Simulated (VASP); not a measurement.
Level of theory: PBE GGA, VASP's PBE PAW potentials (set 64) (plane waves; VASP 6.6.1).

VASP input:

INCAR:
```
SYSTEM = ZnSe
PREC = Accurate
ENCUT = 480
EDIFF = 1E-7
NELM = 100
ALGO = Normal
LREAL = .FALSE.
LASPH = .TRUE.
ISMEAR = 0
SIGMA = 0.05
GGA = PE
LMAXMIX = 4
LWAVE = .FALSE.
LCHARG = .FALSE.
ISIF = 2
```

### KPOINTS
```
Automatic mesh
0
Gamma
8 8 8
0 0 0
```

File POSCAR:
```
ZnSe
5.7342940
  0.0000000000   0.4999999647   0.4999999647
  0.4999999647   0.0000000000   0.4999999647
  0.4999999647   0.4999999647   0.0000000000
Zn Se
1 1
Cartesian
 -0.0000000000  -0.0000000000   0.0261584077
  0.2499999823   0.2499999823   0.2499999823
```

POTCAR, in this order: Zn Se (PBE.64 set). Program: vasp_std.

The resulting files:

File OSZICAR:
```
       N       E                     dE             d eps       ncg     rms          rms(c)
DAV:   1     0.822352328830E+02    0.82235E+02   -0.84123E+03  2470   0.151E+03
DAV:   2    -0.747942084436E+00   -0.82983E+02   -0.79327E+02  2665   0.264E+02
DAV:   3    -0.622310364125E+01   -0.54752E+01   -0.54506E+01  3035   0.683E+01
DAV:   4    -0.627523746837E+01   -0.52134E-01   -0.52120E-01  2650   0.716E+00
DAV:   5    -0.627553449359E+01   -0.29703E-03   -0.29702E-03  3000   0.516E-01    0.474E+00
DAV:   6    -0.599269890865E+01    0.28284E+00   -0.71788E-01  3615   0.289E+01    0.359E+00
DAV:   7    -0.597528261398E+01    0.17416E-01   -0.19431E-01  2690   0.445E+00    0.151E+00
DAV:   8    -0.597538891523E+01   -0.10630E-03   -0.43743E-03  2969   0.684E-01    0.468E-01
DAV:   9    -0.597565665063E+01   -0.26774E-03   -0.11669E-03  2755   0.299E-01    0.718E-02
DAV:  10    -0.597574490424E+01   -0.88254E-04   -0.13324E-04  2818   0.118E-01    0.171E-02
DAV:  11    -0.597576088158E+01   -0.15977E-04   -0.26975E-05  2750   0.458E-02    0.550E-03
DAV:  12    -0.597576222513E+01   -0.13435E-05   -0.32914E-06  2945   0.203E-02    0.406E-03
DAV:  13    -0.597576230665E+01   -0.81521E-07   -0.74473E-07  2615   0.103E-02
   1 F= -.59757623E+01 E0= -.59757623E+01  d E =-.175678E-17
```

**OUTCAR**
```
------------------------ aborting loop because EDIFF is reached ----------------------------------------
  FORCE on cell =-STRESS in cart. coord.  units (eV):
  Direction    XX          YY          ZZ          XY          YZ          ZX
  --------------------------------------------------------------------------------------
  Total        0.2534074      0.2534074      0.1111110      0.7120425      0.0000000      0.0000000
  in kB        8.6129119      8.6129119      3.7764860     24.2011884      0.0000000      0.0000000
  external PRESSURE =       7.0007700 kB  Pullay stress =       0.0000000 kB
  volume of cell :       47.14
      direct lattice vectors                 reciprocal lattice vectors
     0.000000000  2.867146797  2.867146797    -0.174389397  0.174389397  0.174389397
     2.867146797  0.000000000  2.867146797     0.174389397 -0.174389397  0.174389397
     2.867146797  2.867146797  0.000000000     0.174389397  0.174389397 -0.174389397
 POSITION                                       TOTAL-FORCE (eV/Angst)
 -----------------------------------------------------------------------------------
      2.86715      2.86715      0.15000         0.000000      0.000000     -0.748548
      1.43357      1.43357      1.43357        -0.000000     -0.000000      0.748548
 -----------------------------------------------------------------------------------
    total drift:                               -0.000002     -0.000002      0.000917
  FREE ENERGIE OF THE ION-ELECTRON SYSTEM (eV)
  ---------------------------------------------------
  free  energy   TOTEN  =        -5.9757623066 eV

  energy  without entropy=       -5.9757623066  energy(sigma->0) =       -5.97576231
```
(Selected blocks of OUTCAR.)

The compound is ZnSe in the zinc blende structure. This cell was strained or had an atom moved on purpose.
